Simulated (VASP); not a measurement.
Set up this calculation in VASP 6.6.1, as the native input.

```yaml
Task: density of states
Functional: PBEsol
Potentials_or_basis: VASP PAW PBE potentials, release 64 (Ag, Bi_d)
Cutoff: 520 eV
k_mesh: 5 × 5 × 5, shifted
Occupations: fermi-dirac, width 0.1 eV
Spin: no spin polarisation
Dipole_correction: no
k_mesh_for_the_DOS: 8 × 8 × 8
Occupations_for_the_DOS: tetrahedron
Further_INCAR_settings: ALGO = Normal; EDIFF = 1e-06
```

The system is AgBi.

```
Ag Bi
1.0
    -0.01386    3.00670    3.02383
     3.01596   -0.06688    3.07686
     2.97324    3.01699   -0.02416
Ag Bi
1 1
Direct
  0.94192 0.94891 0.03975
  0.51628 0.51408 0.49967
```

The cell was built by a generator and needn't be a form met in nature.

These files were run (other wordings do the same):

POSCAR

```
AgBi
1.0
   -0.0138596100      3.0066950200      3.0238345800
    3.0159643100     -0.0668824000      3.0768563800
    2.9732403800      3.0169929000     -0.0241574800
Ag Bi
1 1
Direct
    0.9419180000      0.9489130000      0.0397500000
    0.5162780000      0.5140800000      0.4996730000
```

INCAR.step1

```
SYSTEM = AgBi
PREC     = Accurate       ! precision mode
ENCUT    = 520            ! plane-wave cutoff, eV
EDIFF    = 1E-6           ! SCF threshold, eV
ISMEAR   = -1             ! smearing method
SIGMA    = 0.1            ! smearing width, eV
LREAL    = .FALSE.        ! projectors in reciprocal space
LASPH    = .TRUE.         ! aspherical terms in the spheres
NELM     = 100            ! most SCF steps
ALGO     = Normal         ! electronic algorithm
ISIF     = 2              ! what is computed and relaxed
LWAVE    = .FALSE.        ! write WAVECAR
LCHARG   = .TRUE.         ! write CHGCAR
LMAXMIX  = 4              ! l up to which the mixer works
GGA      = PS             ! functional
NBANDS   = 20             ! bands
```

KPOINTS.step1

```
Automatic mesh
0
Gamma
  5 5 5
  0.5 0 0.5
```

INCAR.step2

```
SYSTEM = AgBi
PREC     = Accurate       ! precision mode
ENCUT    = 520            ! plane-wave cutoff, eV
EDIFF    = 1E-6           ! SCF threshold, eV
ISMEAR   = -5             ! smearing method
SIGMA    = 0.1            ! smearing width, eV
LREAL    = .FALSE.        ! projectors in reciprocal space
LASPH    = .TRUE.         ! aspherical terms in the spheres
NELM     = 100            ! most SCF steps
ALGO     = Normal         ! electronic algorithm
ISIF     = 2              ! what is computed and relaxed
LWAVE    = .FALSE.        ! write WAVECAR
LCHARG   = .FALSE.        ! write CHGCAR
LMAXMIX  = 4              ! l up to which the mixer works
GGA      = PS             ! functional
LORBIT   = 11             ! projections on sites
NEDOS    = 1001           ! points of the DOS
ICHARG   = 11             ! starting density
```

KPOINTS.step2

```
Automatic mesh
0
G
  8 8 8
  0 0 0
```

Potentials or basis: VASP PAW PBE potentials, release 64 (Ag, Bi_d).

Command:

```console
$ cat potpaw_PBE.64/Ag/POTCAR potpaw_PBE.64/Bi_d/POTCAR > POTCAR
$ cp INCAR.step1 INCAR
$ cp KPOINTS.step1 KPOINTS
$ mpirun -np 1 vasp_std > vasp.out
$ cp INCAR.step2 INCAR
$ cp KPOINTS.step2 KPOINTS
$ mpirun -np 1 vasp_std > vasp.out
```

Results of the run:

```yaml
Valence_electrons_inside_the_program's_atomic_spheres: Ag 9.85; Bi 12.74
```

Caveat: the k mesh is coarse (spacing up to 0.36 Å⁻¹), so the values aren't converged; spin-orbit coupling is left out, which moves the levels of the heavy elements.

It took 100 s on 1 thread of Intel(R) Xeon(R) Platinum 8259CL CPU @ 2.50GHz (Skylake/Cascade Lake) (shared host), peak memory 0.38 GiB.
